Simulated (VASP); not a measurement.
Computed with PBEsol GGA, VASP's PBE PAW potentials (set 64) (plane waves; VASP).

A VASP calculation is set up with these files.

**KPOINTS**
```
Automatic mesh
0
gamma
7 7 7
```

INCAR:
```
SYSTEM = EuS
PREC = Accurate; ENCUT = 400; LREAL = F
LASPH = T
EDIFF = 1E-8; NELM = 100; ALGO = Normal
LMAXMIX = 6
ISMEAR = 0; SIGMA = 0.05
GGA = PS
IBRION = 1; NSW = 30; ISIF = 2
EDIFFG = -0.001
LWAVE = F; LCHARG = F
```

POSCAR:
```
EuS
1.0
  0.0000000000   2.8885940518   2.8885940518
  2.8885940518   0.0000000000   2.8885940518
  2.8885940518   2.8885940518   0.0000000000
Eu S
1 1
direct
  0.0000000000   0.0000000000   0.0000000000
  0.5000000000   0.5000000000   0.5000000000
```

POTCAR, in this order: Eu_2 S (PBE.64 set). Program: vasp_std.

The 4f electrons are frozen in the core of the lanthanide potential, so 4f levels, which can set the real gap, and their magnetism are missing.

Question: Estimate the energy per atom (σ→0).

Answer: 
* **energy per atom (σ→0)**: -546.6 kJ/mol of atoms

**OSZICAR**
```
...
DAV:   9    -0.113305983771E+02   -0.13328E-03   -0.60024E-04   556   0.215E-01    0.969E-02
DAV:  10    -0.113306963216E+02   -0.97945E-04   -0.16121E-04   711   0.972E-02    0.562E-02
DAV:  11    -0.113306906249E+02    0.56967E-05   -0.48547E-05   698   0.434E-02    0.159E-02
DAV:  12    -0.113306907478E+02   -0.12289E-06   -0.19594E-06   733   0.121E-02    0.294E-03
DAV:  13    -0.113306907650E+02   -0.17194E-07   -0.39554E-08   578   0.170E-03    0.209E-03
DAV:  14    -0.113306907768E+02   -0.11786E-07   -0.40717E-09   430   0.972E-04    0.420E-04
DAV:  15    -0.113306907801E+02   -0.32716E-08   -0.43141E-09   378   0.614E-04
   1 F= -.11330691E+02 E0= -.11330691E+02  d E =-.113307E+02
```

The compound is EuS in the rock salt structure. It was relaxed first, which changed the volume by -9 %. The start is the result of an earlier pass.
